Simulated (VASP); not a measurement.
Computed with PBE GGA, VASP's PBE PAW potentials (set 64) (plane waves; VASP 6.6.1).

VASP input:

KPOINTS:
```
Automatic
0
Gamma
 1 1 1
0 0 0
```

### INCAR
```
SYSTEM = Ga32P31
PREC = Normal
ENCUT = 400
EDIFF = 1E-6
NELM = 100
ALGO = Fast
LREAL = Auto
LASPH = .TRUE.
ISMEAR = 0
SIGMA = 0.05
GGA = PE
LMAXMIX = 4
LWAVE = .TRUE.
LCHARG = .FALSE.
NELMIN = 4
ISYM = 0
NELECT = 249.0
ISPIN = 2
NUPDOWN = 3
MAGMOM = 63*0.0476
LORBIT = 11
LHYPERFINE = .TRUE.
```

**POSCAR**
```
Ga32P31
1
   11.0671092088     0.0000000000     0.0000000000
    0.0000000000    11.0671092088     0.0000000000
    0.0000000000     0.0000000000    11.0671092088
Ga P
32 31
Direct
  0.5000056452   0.9989143013   0.0030298333
  0.7535602967   0.2469706165   0.9954992077
  0.7502151842   0.0019661658   0.2512652296
  0.0011133268   0.9987096222   0.0013950321
  0.2493103608   0.2498524172   0.0022150897
  0.4971148244   0.5033007438   0.9956382725
  0.7503712729   0.7504692271   0.0022639492
  0.2536404330   0.0038107017   0.2521677048
  0.5182028983   0.2682590519   0.2469459080
  0.7304012021   0.4809227337   0.2476399072
  0.4997999325   0.0032823900   0.4974509117
  0.7389545904   0.2612876016   0.5049637806
  0.7503718485   0.9983048197   0.7485288702
  0.0011854057   0.4997534465   0.0031323547
  0.2493969679   0.7502037424   0.0013242540
  0.9979432839   0.2497667045   0.2514392425
  0.2525778266   0.5001358893   0.2514179369
  0.4996049284   0.7477413109   0.2512251733
  0.9974466491   0.0024628918   0.4987344380
  0.2533579144   0.2499887442   0.4981017563
  0.5137459350   0.4864213373   0.5027825843
  0.7501352217   0.7471577637   0.4979031749
  0.2495829178   0.9993893780   0.7489627469
  0.4972561907   0.2477445048   0.7543884860
  0.7524758243   0.5028909333   0.7539998672
  0.9960069287   0.7459129968   0.2522703424
  0.9967724244   0.5003105594   0.4972550992
  0.2526349593   0.7476285117   0.4980115678
  0.0019919716   0.2497097456   0.7484014710
  0.2484545800   0.5003755253   0.7476920549
  0.4997003385   0.7517214615   0.7476905616
  0.0003020828   0.7497099484   0.7487742134
  0.6281986328   0.1258607065   0.1231668779
  0.8741040278   0.3720830565   0.1236242428
  0.8676438903   0.1323207553   0.3789193082
  0.1240917762   0.1249563125   0.1276869958
  0.3758042944   0.3779247173   0.1228842950
  0.6221842946   0.6243347198   0.1231971547
  0.8749530971   0.8756498442   0.1276989279
  0.3850157675   0.1354580916   0.3696823285
  0.8641228992   0.6145813201   0.3696248168
  0.6224582585   0.1251463405   0.6275078510
  0.8751756984   0.3776101027   0.6274976976
  0.8782114427   0.1220547465   0.8716657740
  0.1258858675   0.6248081460   0.1280163614
  0.3747428871   0.8741453299   0.1278684311
  0.1252183000   0.3750097487   0.3749589873
  0.3830022933   0.6171798530   0.3792099928
  0.6248012516   0.8749930703   0.3747517734
  0.1267387109   0.1252340787   0.6222797423
  0.3756057325   0.3727288597   0.6272368347
  0.6273388615   0.6246931875   0.6268694802
  0.8747604282   0.8733375594   0.6224701406
  0.3729584497   0.1224288083   0.8784207333
  0.6252095394   0.3751299443   0.8753277546
  0.8774536988   0.6266701426   0.8784704462
  0.1246499700   0.8749885437   0.3745716797
  0.1235007091   0.6248593604   0.6217223467
  0.3751562238   0.8768084743   0.6218633250
  0.1252856912   0.3752178645   0.8754778519
  0.3723766305   0.6276192116   0.8712440130
  0.6249122242   0.8747928816   0.8756311039
  0.1250332844   0.8743434341   0.8748067099
```

POTCAR, in this order: Ga P (PBE.64 set). Program: vasp_gam. Read from the step before: WAVECAR.

What VASP printed:

File OSZICAR:
```
       N       E                     dE             d eps       ncg     rms          rms(c)
DAV:   1    -0.284021118035E+03   -0.28402E+03   -0.10511E-04   800   0.250E-02    0.146E-02
RMM:   2    -0.284021108975E+03    0.90608E-05   -0.26041E-05   697   0.993E-03    0.557E-03
RMM:   3    -0.284021107585E+03    0.13897E-05   -0.18398E-05   705   0.583E-03    0.298E-03
RMM:   4    -0.284021107889E+03   -0.30409E-06   -0.39306E-06   541   0.334E-03
   1 F= -.28402111E+03 E0= -.28400282E+03  d E =-.365797E-01  mag=     3.0000
```

OUTCAR:
```
------------------------ aborting loop because EDIFF is reached ----------------------------------------
  FORCE on cell =-STRESS in cart. coord.  units (eV):
  Direction    XX          YY          ZZ          XY          YZ          ZX
  --------------------------------------------------------------------------------------
  Total      -20.2589961    -20.2724688    -15.1129793     -0.9215285      0.1237178     -0.0591812
  in kB      -23.9456107    -23.9615350    -17.8631516     -1.0892230      0.1462313     -0.0699507
  external PRESSURE =     -21.9234325 kB  Pullay stress =       0.0000000 kB
  volume of cell :     1355.51
      direct lattice vectors                 reciprocal lattice vectors
    11.067109209  0.000000000  0.000000000     0.090357832  0.000000000  0.000000000
     0.000000000 11.067109209  0.000000000     0.000000000  0.090357832  0.000000000
     0.000000000  0.000000000 11.067109209     0.000000000  0.000000000  0.090357832
 POSITION                                       TOTAL-FORCE (eV/Angst)
 -----------------------------------------------------------------------------------
      5.53362     11.05509      0.03353         0.006614     -0.006146      0.001626
      8.33973      2.73325     11.01730        -0.005068      0.002908      0.006583
      8.30271      0.02176      2.78078         0.001387     -0.001887     -0.001453
      0.01232     11.05283      0.01544         0.002650     -0.004755      0.006227
      2.75914      2.76514      0.02451         0.003012     -0.018514      0.000208
      5.50162      5.57008     11.01884         0.001217     -0.001300     -0.005474
      8.30444      8.30552      0.02506        -0.009026      0.010897      0.000404
      2.80707      0.04217      2.79077        -0.011128      0.000724      0.004349
      5.73501      2.96885      2.73298        -0.005717     -0.006177     -0.001947
      8.08343      5.32242      2.74066         0.014816      0.005444     -0.007281
      5.53134      0.03633      5.50534        -0.002749      0.004483      0.004329
      8.17809      2.89170      5.58849        -0.008425     -0.003054     -0.005188
      8.30445     11.04835      8.28405        -0.002881     -0.012741     -0.004995
      0.01312      5.53083      0.03467        -0.006512      0.001324     -0.012301
      2.76010      8.30259      0.01466        -0.001995      0.007383     -0.001054
     11.04435      2.76420      2.78271         0.013559      0.000530     -0.002247
      2.79531      5.53506      2.78247        -0.005767      0.004540      0.008877
      5.52918      8.27533      2.78034        -0.002075     -0.005744      0.006084
     11.03885      0.02726      5.51955         0.005237     -0.004440     -0.008732
      2.80394      2.76665      5.51255        -0.018101      0.007132      0.000289
      5.68568      5.38328      5.56435        -0.012341      0.009785      0.009781
      8.30183      8.26888      5.51035        -0.005456      0.003411     -0.007285
      2.76216     11.06035      8.28885         0.004019      0.007609     -0.004028
      5.50319      2.74182      8.34890         0.007761     -0.005349     -0.002793
      8.32773      5.56555      8.34460        -0.009756     -0.007412     -0.011998
     11.02292      8.25510      2.79190        -0.006989      0.016148     -0.000486
     11.03139      5.53699      5.50318         0.012089      0.002877      0.008236
      2.79594      8.27409      5.51155        -0.006858      0.006542     -0.002541
      0.02205      2.76357      8.28264         0.007643     -0.004368     -0.002386
      2.74967      5.53771      8.27479        -0.002640      0.001764      0.006985
      5.53024      8.31938      8.27477         0.000342      0.002144      0.009537
      0.00334      8.29712      8.28677        -0.001810      0.005412      0.006238
      6.95234      1.39291      1.36310        -0.007256      0.000362      0.003202
      9.67380      4.11788      1.36816        -0.000226      0.004463      0.000918
      9.60231      1.46441      4.19354        -0.005718     -0.003877      0.002386
      1.37334      1.38291      1.41313         0.009108      0.007831     -0.008293
      4.15907      4.18253      1.35997         0.006047     -0.006604      0.011263
      6.88578      6.90958      1.36344        -0.004071     -0.006685     -0.002274
      9.68320      9.69091      1.41326         0.006793     -0.001130     -0.004066
      4.26101      1.49913      4.09131        -0.000052     -0.002714      0.007107
      9.56334      6.80164      4.09068         0.002644      0.006969      0.006168
      6.88881      1.38501      6.94470         0.004724      0.002385      0.008015
      9.68567      4.17905      6.94459        -0.008726     -0.002476      0.000651
      9.71926      1.35079      9.64682        -0.011449      0.003687     -0.000593
      1.39319      6.91482      1.41677         0.004637      0.000103      0.001052
      4.14732      9.67426      1.41513         0.012777     -0.006671     -0.001072
      1.38580      4.15027      4.14971         0.002146     -0.004989      0.000466
      4.23873      6.83040      4.19676        -0.003684     -0.005463     -0.005557
      6.91474      9.68364      4.14742         0.004620      0.004756      0.001077
      1.40263      1.38598      6.88684        -0.005451      0.002745      0.005946
      4.15687      4.12503      6.94170         0.003162      0.007794     -0.015537
      6.94283      6.91355      6.93763        -0.000017     -0.003931      0.002007
      9.68107      9.66532      6.88895        -0.004574     -0.000524     -0.000606
      4.12757      1.35493      9.72158         0.004030      0.012239     -0.000223
      6.91926      4.15160      9.68735         0.007459     -0.006140     -0.009603
      9.71088      6.93543      9.72213         0.001878     -0.001486      0.002397
      1.37951      9.68359      4.14543         0.008464      0.001729      0.008243
      1.36680      6.91539      6.88067        -0.004303     -0.010241     -0.011171
      4.15189      9.70374      6.88223         0.001155     -0.004854     -0.003808
      1.38655      4.15258      9.68901        -0.000610     -0.005119      0.003885
      4.12113      6.94593      9.64215         0.017302     -0.005585      0.003269
      6.91597      9.68143      9.69071         0.004551     -0.005162     -0.000397
      1.38376      9.67645      9.68158        -0.000412      0.009417     -0.002409
 -----------------------------------------------------------------------------------
    total drift:                                0.066992      0.004924      0.091288
  FREE ENERGIE OF THE ION-ELECTRON SYSTEM (eV)
  ---------------------------------------------------
  free  energy   TOTEN  =      -284.0211078890 eV

  energy  without entropy=     -283.9845281691  energy(sigma->0) =     -284.00281803

 total charge

# of ion       s       p       d       tot
------------------------------------------
    1        1.054   1.199   0.150   2.404
    2        1.050   1.217   0.153   2.420
    3        1.049   1.209   0.152   2.410
    4        1.049   1.205   0.150   2.404
    5        1.054   1.199   0.150   2.404
    6        1.050   1.219   0.153   2.422
    7        1.054   1.200   0.150   2.405
    8        1.056   1.167   0.144   2.367
    9        1.098   0.964   0.105   2.168
   10        1.100   0.959   0.104   2.163
   11        1.049   1.205   0.151   2.405
   12        1.099   0.988   0.108   2.195
   13        1.054   1.198   0.150   2.403
   14        1.054   1.200   0.150   2.405
   15        1.049   1.204   0.150   2.403
   16        1.049   1.209   0.152   2.410
   17        1.049   1.209   0.152   2.409
   18        1.049   1.210   0.152   2.410
   19        1.057   1.174   0.145   2.375
   20        1.049   1.206   0.151   2.406
   21        1.103   0.976   0.106   2.185
...
```
(Selected blocks of OUTCAR.)

The cell is charged, with a uniform compensating background.  The supercell is sampled at Γ alone, which is coarse: total energies, pressure and levels can be off, energies of defects by several tenths of an eV.

The cell is a supercell with a defect, built from GaP (zinc blende): vac_P, charge +2.  Its moment is held at 3 μB (NUPDOWN = 3). This is an excited high-spin state, not the ground state: the highest filled spin-up level (3.80 eV) lies above the lowest empty spin-down level (2.70 eV).
